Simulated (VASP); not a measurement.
VASP runs on NaSrCl3 (a trial cell in the cubic-perovskite structure, space group Pm-3m) share one base input (PBE GGA, plane waves, VASP's PBE PAW potentials (set 64)) and change the settings named in each case.

**POSCAR**
```
NaSrCl3
10.8436320
  0.5000000000   0.0000000000   0.0000000000
  0.0000000000   0.5000000000   0.0000000000
  0.0000000000   0.0000000000   0.5000000000
Na Sr Cl
1 1 3
Cart
  0.0000000000   0.0000000000   0.0000000000
  0.2500000000   0.2500000000   0.2500000000
  0.0000000000   0.2500000000   0.2500000000
  0.2500000000   0.2500000000   0.0000000000
  0.2500000000   0.0000000000   0.2500000000
```

INCAR:
```
SYSTEM = NaSrCl3
PREC = Accurate; ENCUT = 400; LREAL = F
LASPH = T
EDIFF = 1E-6; NELM = 100; ALGO = Normal
LMAXMIX = 4
ISMEAR = 0; SIGMA = 0.05
GGA = PE
ISIF = 2
LWAVE = F; LCHARG = F
```

### KPOINTS
```
Automatic mesh
0
Gamma
4 4 4
0 0 0
```

POTCAR, in this order: Na_pv Sr_sv Cl (PBE.64 set). Program: vasp_std.

| change | E(σ→0) (eV/atom) | pressure (GPa) | gap on the mesh (eV) | electronic steps |
|---|---|---|---|---|
| base run | -3.6331 | 3.51 | 3.74 | 14 |
| EDIFF = 1E-2 | -3.6333 | 3.87 | 3.77 | 9 |
| EDIFF = 1E-3 | -3.6331 | 3.60 | 3.74 | 10 |
| EDIFF = 1E-4 | -3.6331 | 3.53 | 3.74 | 11 |
| EDIFF = 1E-5 | -3.6331 | 3.51 | 3.74 | 13 |
| EDIFF = 1E-8 | -3.6331 | 3.51 | 3.74 | 19 |

The structure was generated: NaSrCl3 was put into the cubic-perovskite type (Pm-3m), which need not be its known phase. The cell was not relaxed at this level.
